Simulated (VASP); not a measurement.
Level of theory: PBE GGA, VASP's PBE PAW potentials (set 64) (plane waves; VASP).

The input files of a VASP run:

KPOINTS:
```
Automatic
0
G
11 11 9
```

INCAR:
```
# general
SYSTEM = AlB2
PREC   = Accurate
ENCUT  = 520
LREAL  = .False.
LASPH  = .True.

# electronic loop
EDIFF  = 1E-6
NELM   = 100
ALGO   = Normal

# smearing
ISMEAR = 1
SIGMA  = 0.1

# functional
GGA    = PE

# ions
ISIF   = 2

# output
LWAVE  = .False.
LCHARG = .False.
```

POSCAR:
```
AlB2
1
    1.5050000000    -2.6067360000     0.0000000000
    1.5050000000     2.6067360000     0.0000000000
    0.0000000000     0.0000000000     3.2600000000
Al B
1 2
Direct
  0.0000000000   0.0000000000   0.0000000000
  0.3333330000   0.6666670000   0.5000000000
  0.6666670000   0.3333330000   0.5000000000
```

POTCAR, in this order: Al B_s (PBE.64 set). Program: vasp_std.

The run wrote:

File OUTCAR:
```
 ion  position               nearest neighbor table
   1  0.000  0.000  0.000-   2 2.38   3 2.38   2 2.38   3 2.38   3 2.38   3 2.38   2 2.38   2 2.38
                             3 2.38   3 2.38   2 2.38   2 2.38
   2  0.333  0.667  0.500-   3 1.74   3 1.74   3 1.74   1 2.38   1 2.38   1 2.38   1 2.38   1 2.38
                             1 2.38
   3  0.667  0.333  0.500-   2 1.74   2 1.74   2 1.74   1 2.38   1 2.38   1 2.38   1 2.38   1 2.38
                             1 2.38
  LATTYP: Found a hexagonal cell.
 ALAT       =     3.0099995970
 C/A-ratio  =     1.0830566234
 Subroutine PRICEL returns:
 Original cell was already a primitive cell.
 Subroutine GETGRP returns: Found 24 space group operations
The static configuration has the point symmetry D_6h.
The dynamic configuration has the point symmetry D_6h.
 Subroutine INISYM returns: Found 24 space group operations
 Subroutine IBZKPT returns following result:
 Found     80 irreducible k-points:

 Following reciprocal coordinates:
            Coordinates               Weight
  0.000000  0.000000  0.000000      1.000000
  0.090909 -0.000000  0.000000      6.000000
  0.181818 -0.000000  0.000000      6.000000
  0.272727 -0.000000  0.000000      6.000000
  0.363636 -0.000000  0.000000      6.000000
  0.454545  0.000000  0.000000      6.000000
  0.090909  0.090909  0.000000      6.000000
  0.181818  0.090909  0.000000     12.000000
  0.272727  0.090909  0.000000     12.000000
  0.363636  0.090909  0.000000     12.000000
  0.454545  0.090909  0.000000      6.000000
  0.181818  0.181818  0.000000      6.000000
  0.272727  0.181818  0.000000     12.000000
  0.363636  0.181818  0.000000     12.000000
  0.272727  0.272727  0.000000      6.000000
  0.363636  0.272727  0.000000      6.000000
  0.000000  0.000000  0.111111      2.000000
  0.090909 -0.000000  0.111111     12.000000
  0.181818 -0.000000  0.111111     12.000000
...
```

OSZICAR:
```
       N       E                     dE             d eps       ncg     rms          rms(c)
DAV:   1     0.871886670131E+01    0.87189E+01   -0.37079E+03  1880   0.102E+03
DAV:   2    -0.171881706185E+02   -0.25907E+02   -0.24366E+02  1736   0.135E+02
DAV:   3    -0.188365933096E+02   -0.16484E+01   -0.15567E+01  2064   0.454E+01
DAV:   4    -0.188512087903E+02   -0.14615E-01   -0.14621E-01  1776   0.483E+00
DAV:   5    -0.188513429638E+02   -0.13417E-03   -0.13417E-03  2088   0.717E-01    0.677E+00
DAV:   6    -0.174619136514E+02    0.13894E+01   -0.30981E+00  2240   0.364E+01    0.405E+00
DAV:   7    -0.172720886645E+02    0.18982E+00   -0.96639E-01  2312   0.155E+01    0.169E+00
DAV:   8    -0.172699610248E+02    0.21276E-02   -0.15885E-02  1936   0.265E+00    0.224E-01
DAV:   9    -0.172698365881E+02    0.12444E-03   -0.74944E-04  2288   0.249E-01    0.781E-02
DAV:  10    -0.172698401160E+02   -0.35279E-05   -0.14102E-05  1560   0.405E-02    0.188E-02
DAV:  11    -0.172698402013E+02   -0.85279E-07   -0.32797E-06  2000   0.395E-02
   1 F= -.17269840E+02 E0= -.17269624E+02  d E =-.648628E-03
```

OUTCAR:
```
------------------------ aborting loop because EDIFF is reached ----------------------------------------
  FORCE on cell =-STRESS in cart. coord.  units (eV):
  Direction    XX          YY          ZZ          XY          YZ          ZX
  --------------------------------------------------------------------------------------
  Total       -0.1149661     -0.1149661      0.6253657      0.0000000      0.0000000     -0.0000000
  in kB       -7.2011081     -7.2011055     39.1708956      0.0000000      0.0000000     -0.0000000
  external PRESSURE =       8.2562273 kB  Pullay stress =       0.0000000 kB
  volume of cell :       25.58
      direct lattice vectors                 reciprocal lattice vectors
     1.505000000 -2.606736000  0.000000000     0.332225914 -0.191810755  0.000000000
     1.505000000  2.606736000  0.000000000     0.332225914  0.191810755  0.000000000
     0.000000000  0.000000000  3.260000000     0.000000000  0.000000000  0.306748466
 POSITION                                       TOTAL-FORCE (eV/Angst)
 -----------------------------------------------------------------------------------
      0.00000      0.00000      0.00000         0.000000      0.000000      0.000000
      1.50500      0.86891      1.63000         0.000000     -0.000000      0.000000
      1.50500     -0.86891      1.63000        -0.000000      0.000000      0.000000
 -----------------------------------------------------------------------------------
    total drift:                                0.000000     -0.000000      0.000000
  FREE ENERGIE OF THE ION-ELECTRON SYSTEM (eV)
  ---------------------------------------------------
  free  energy   TOTEN  =       -17.2698402013 eV

  energy  without entropy=      -17.2691915737  energy(sigma->0) =      -17.26962399
```
(Selected blocks of OUTCAR.)

The compound is AlB2 in the AlB2 type structure. The cell was not relaxed at this level. The run is one of a series of settings (POTCAR Al B_s (PBE.64 set) against the base run), some of them coarse on purpose. The electron count is odd and the run is not spin-polarised, which forces a metal.
